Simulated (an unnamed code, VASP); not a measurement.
# Li4Si in VASP and in the unnamed code

```
CELL_PARAMETERS angstrom
-2.55641 2.55641 2.55641
2.55641 -2.55641 2.55641
2.55641 2.55641 -2.55641
ATOMIC_POSITIONS crystal
Li 0.50000 0.50000 0.50000
Li 0.00000 0.00000 0.50000
Li 0.00000 0.50000 0.00000
Li 0.50000 0.00000 0.00000
Si 0.00000 0.00000 0.00000
```

Alike in both runs: task relaxation of cell and atoms; functional PBE; k mesh 6 × 6 × 6; occupations gaussian, width 0.1 eV; no spin polarisation.

```csv
,VASP,unnamed code
version,VASP 6.6.1,unnamed code
potentials or method,"VASP PAW PBE potentials, release 64 (Li_sv, Si)","scalar-relativistic, plane waves, PAW"
plane-wave cutoff (eV),600,420
valence electrons in the cell,16,16
```

VASP gave:

- gap on the k mesh at the Fermi level, each at its own relaxed structure (eV): 0.33
- relaxed volume (Å³/atom): 20.18
- relaxed cell length with the largest relative difference (Å): 5.079
- energy change over the relaxation (meV/atom): -366

**Question.** Which values does the unnamed code return?

**Answer.** gap on the k mesh at the Fermi level, each at its own relaxed structure (eV): 0.37; relaxed volume (Å³/atom): 20.75; relaxed cell length with the largest relative difference (Å): 5.127; energy change over the relaxation (meV/atom): -373.

Caveats: the cutoff is under 1.25 times the usual one of these potentials, so pressure, stress and relaxed cells hold a basis-set (Pulay) error (VASP); the volume moved by over 15 % (VASP).

Time and hardware:

- unnamed code: 9.5 s of wall time on 1 thread of an Intel Xeon Platinum 8488C (Sapphire Rapids), started by `dft run input.yaml --threads 1 --pin off --max-ram 2048MiB --backend cpu --events-out ev --progress --plain --runs-dir out`.

Each time is that of a single run on a shared host, so it is rough. The unnamed code's time covers its whole relaxation, of 6 steps. The unnamed code was a development build.
